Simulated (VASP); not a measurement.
VASP runs on BAsO$_{4}$ (space group I-4) share one base input (PBEsol GGA, plane waves, VASP's PBE PAW potentials (set 64)) and change the settings named in each case.

File POSCAR:
```
BAsO4
6.811860
 -0.3297095067   0.3297095067   0.5000000000
  0.3297095067  -0.3297095067   0.5000000000
  0.3297095067   0.3297095067  -0.5000000000
B As O
1 1 4
Cart
  0.3297095067   0.0000000000   0.2500000000
  0.0000000000   0.0000000000   0.0000000000
  0.1049465360   0.1822897920  -0.1325200000
 -0.1474197146   0.2247629707   0.6325200000
  0.2247629707   0.1474197146   0.3674800000
  0.4771292213   0.1049465360   0.1325200000
```

### KPOINTS
```
Automatic mesh
0
gamma
 8 8 8
0 0 0
```

**INCAR**
```
# general
SYSTEM  = BAsO4
PREC    = Accurate
ENCUT   = 400
LREAL   = .FALSE.
LASPH   = .TRUE.

# electronic loop
EDIFF   = 1E-6
NELM    = 100
ALGO    = Normal
LMAXMIX = 4

# smearing
ISMEAR  = 0
SIGMA   = 0.01

# functional
GGA     = PS

# ions
ISIF    = 2

# output
LWAVE   = .FALSE.
LCHARG  = .FALSE.
```

POTCAR, in this order: B As O (PBE.64 set). Program: vasp_std.

```json
[
 {"change": "base run", "E(σ→0) (eV/atom)": "-7.2209", "pressure (GPa)": "-2.25", "largest force (eV/Å)": "0.498"},
 {"change": "GGA removed, POTCAR B As O (LDA.64 set)", "E(σ→0) (eV/atom)": "-7.6704", "pressure (GPa)": "-7.06", "largest force (eV/Å)": "0.372"},
 {"change": "GGA_COMPAT = .FALSE., LNONCOLLINEAR = .TRUE., LSORBIT = .TRUE., MAGMOM = 0.0 0.0 0.0 0.0 0.0 0.0 0.0 0.0 0.0 0.0 0.0 0.0 0.0 0.0 0.0 0.0 0.0 0.0, program vasp_ncl", "E(σ→0) (eV/atom)": "-7.2223", "pressure (GPa)": "-2.25", "largest force (eV/Å)": "0.498"},
 {"change": "KPOINTS 1×1×1 Γ-centred mesh", "E(σ→0) (eV/atom)": "-7.0907", "pressure (GPa)": "-2.13", "largest force (eV/Å)": "1.882"}
]
```
 Energies of different potentials or functionals have different zeros.  At 400 eV the pressure can carry a Pulay error.

Left out are runs that ran out of time, are held back, or changed the cell or the kind of run, fixed moments of cells without a moment, rows past the twelfth, gaps on odd meshes, pressures of charged cells and columns that move by less than the noise.

The structure comes from a computed database's BAsO4 entry (I-4); how it stands against other phases isn't given here. The cell was not relaxed at this level, forces remain on its atoms.
